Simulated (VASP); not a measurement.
Output of a VASP run:

File OSZICAR:
```
       N       E                     dE             d eps       ncg     rms          rms(c)
DAV:   1     0.491073728598E+02    0.49107E+02   -0.50689E+03   408   0.971E+02
DAV:   2    -0.113789638040E+02   -0.60486E+02   -0.56730E+02   556   0.136E+02
DAV:   3    -0.151565771234E+02   -0.37776E+01   -0.37238E+01   512   0.364E+01
DAV:   4    -0.152197523985E+02   -0.63175E-01   -0.63039E-01   492   0.531E+00
DAV:   5    -0.152208719576E+02   -0.11196E-02   -0.11195E-02   500   0.815E-01    0.436E+00
DAV:   6    -0.147221914150E+02    0.49868E+00   -0.69994E-01   472   0.386E+00    0.268E+00
DAV:   7    -0.146187087670E+02    0.10348E+00   -0.47734E-01   496   0.331E+00    0.103E+00
DAV:   8    -0.146179486622E+02    0.76010E-03   -0.22488E-02   452   0.944E-01    0.488E-02
DAV:   9    -0.146179399331E+02    0.87290E-05   -0.63132E-04   496   0.189E-01    0.297E-02
DAV:  10    -0.146180002805E+02   -0.60347E-04   -0.10037E-04   452   0.660E-02    0.103E-02
DAV:  11    -0.146180129136E+02   -0.12633E-04   -0.19481E-05   460   0.278E-02    0.643E-03
DAV:  12    -0.146180138499E+02   -0.93633E-06   -0.43444E-06   492   0.116E-02
   1 F= -.14618014E+02 E0= -.14617997E+02  d E =-.146180E+02
```

File OUTCAR:
```
------------------------ aborting loop because EDIFF is reached ----------------------------------------
  FORCE on cell =-STRESS in cart. coord.  units (eV):
  Direction    XX          YY          ZZ          XY          YZ          ZX
  --------------------------------------------------------------------------------------
  Total       -0.0036387     -0.0036387      0.0084811      0.0000000      0.0000000      0.0000000
  in kB       -0.0438108     -0.0438108      0.1021145      0.0000000      0.0000000      0.0000000
  external PRESSURE =       0.0048310 kB  Pullay stress =       0.0000000 kB
  volume of cell :      133.07
      direct lattice vectors                 reciprocal lattice vectors
     2.298391803 -3.980931541  0.000000000     0.217543414 -0.125598744  0.000000000
     2.298391803  3.980931541  0.000000000     0.217543414  0.125598744  0.000000000
     0.000000000  0.000000000  7.271747560     0.000000000  0.000000000  0.137518525
 POSITION                                       TOTAL-FORCE (eV/Angst)
 -----------------------------------------------------------------------------------
      0.00000      0.00000      0.00000        -0.000000     -0.000000      0.000000
      2.29839      1.32698      4.59952         0.000000     -0.000000     -0.011218
      2.29839     -1.32698      2.67223        -0.000000     -0.000000      0.011218
      2.29839      1.32698      1.63887         0.000000      0.000000      0.012743
      2.29839     -1.32698      5.63287         0.000000     -0.000000     -0.012743
 -----------------------------------------------------------------------------------
    total drift:                                0.000000      0.000000      0.000000
  FREE ENERGIE OF THE ION-ELECTRON SYSTEM (eV)
  ---------------------------------------------------
  free  energy   TOTEN  =       -14.6180138499 eV

  energy  without entropy=      -14.6179802591  energy(sigma->0) =      -14.61799705

 reached required accuracy - stopping structural energy minimisation
```
(Selected blocks of OUTCAR.)

### POSCAR
```
Mg3Sb2
1
    2.2983918029    -3.9809315411     0.0000000000
    2.2983918029     3.9809315411     0.0000000000
    0.0000000000     0.0000000000     7.2717475603
Mg Sb
3 2
Direct
  0.0000000000   0.0000000000   0.0000000000
  0.3333330000   0.6666670000   0.6325190223
  0.6666670000   0.3333330000   0.3674809777
  0.3333330000   0.6666670000   0.2253756094
  0.6666670000   0.3333330000   0.7746243906
```

Reconstruct the remaining input files.

One answer among several that fit: the input of the run itself, PBE GGA, plane waves, VASP's PBE PAW potentials (set 64).

### KPOINTS
```
Automatic mesh
0
Gamma
6 6 3
0 0 0
```

### INCAR
```
# general
SYSTEM  = Mg3Sb2
PREC    = Accurate
ENCUT   = 500   # plane-wave cut-off (eV)
LREAL   = .FALSE.   # projection in real space or not
LASPH   = .TRUE.   # aspherical one-centre terms

# electronic loop
EDIFF   = 1E-6
NELM    = 100   # most electronic steps
ALGO    = Normal   # blocked Davidson
LMAXMIX = 4   # l cut-off of mixed one-centre charges

# smearing
ISMEAR  = 0   # Gaussian
SIGMA   = 0.05   # width (eV)

# functional
GGA     = PE

# ions
IBRION  = 2
NSW     = 40
ISIF    = 3   # ions, shape and volume
EDIFFG  = -0.02   # ionic stop

# output
LWAVE   = .FALSE.
LCHARG  = .FALSE.
```

POTCAR, in this order: Mg Sb (PBE.64 set). Program: vasp_std.

The compound is Mg3Sb2 in the a-la2o3 structure. It was relaxed first.
